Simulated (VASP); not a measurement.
VASP runs on Ta2N (space group P-3m1) share one base input (PBE GGA, plane waves, VASP's PBE PAW potentials (set 64)) and change the settings named in each case.

### KPOINTS
```
K-points
0
G
14 14 8
0 0 0
```

### POSCAR
```
Ta2N
1
    3.0854670000     0.0000000000     0.0000000000
   -1.5427330000     2.6720930000     0.0000000000
    0.0000000000     0.0000000000     4.8269850000
Ta N
2 1
Direct
  0.6666670000   0.3333330000   0.7452900000
  0.3333330000   0.6666670000   0.2547100000
  0.0000000000   0.0000000000   0.0000000000
```

INCAR:
```
# general
SYSTEM  = Ta2N
PREC    = Accurate
ENCUT   = 400
LREAL   = .False.   # projection in real space or not
LASPH   = .True.   # aspherical one-centre terms

# electronic loop
EDIFF   = 1E-6   # SCF stop (eV)
NELM    = 100   # most electronic steps
ALGO    = Normal   # blocked Davidson
LMAXMIX = 6   # l cut-off of mixed one-centre charges

# smearing
ISMEAR  = -1
SIGMA   = 0.136

# functional
GGA     = PE

# ions
ISIF    = 2   # forces and stress, cell fixed

# output
LWAVE   = .False.
LCHARG  = .False.
```

POTCAR, in this order: Ta_pv N (PBE.64 set). Program: vasp_std.

```csv
change,E(σ→0) (eV/atom),pressure (GPa),largest force (eV/Å),−TS (eV)
base run,-11.4547,5.26,0.190,-0.0732
"GGA removed, POTCAR Ta_pv N (LDA.64 set)",-12.5468,-7.70,0.235,-0.0731
"GGA_COMPAT = .FALSE., LNONCOLLINEAR = .TRUE., LSORBIT = .TRUE., MAGMOM = 0.0 0.0 0.0 0.0 0.0 0.0 0.0 0.0 0.0, program vasp_ncl",-11.9141,5.56,0.190,-0.0732
KPOINTS 6×6×3 Γ-centred mesh,-11.4531,5.26,0.176,-0.0770
"LDAU = .TRUE., LDAUJ = 0 0, LDAUL = 2 -1, LDAUTYPE = 2, LDAUU = 4.0 0",-9.0536,17.29,0.699,-0.0739
```
 Energies of different potentials or functionals have different zeros.  Unless said otherwise, spin-orbit coupling is left out, though it shifts the bands of the heavy elements here. At 400 eV the pressure can carry a Pulay error.

Left out are runs that ran out of time, are held back, or changed the cell or the kind of run, fixed moments of cells without a moment, rows past the twelfth, gaps on odd meshes, pressures of charged cells and columns that move by less than the noise.

The structure comes from a computed database's Ta2N entry; how it stands against other phases isn't given here. The cell was not relaxed at this level, forces remain on its atoms, its lattice was scaled by up to 2.5 %. VASP warned that the highest band is occupied, so more bands are needed.
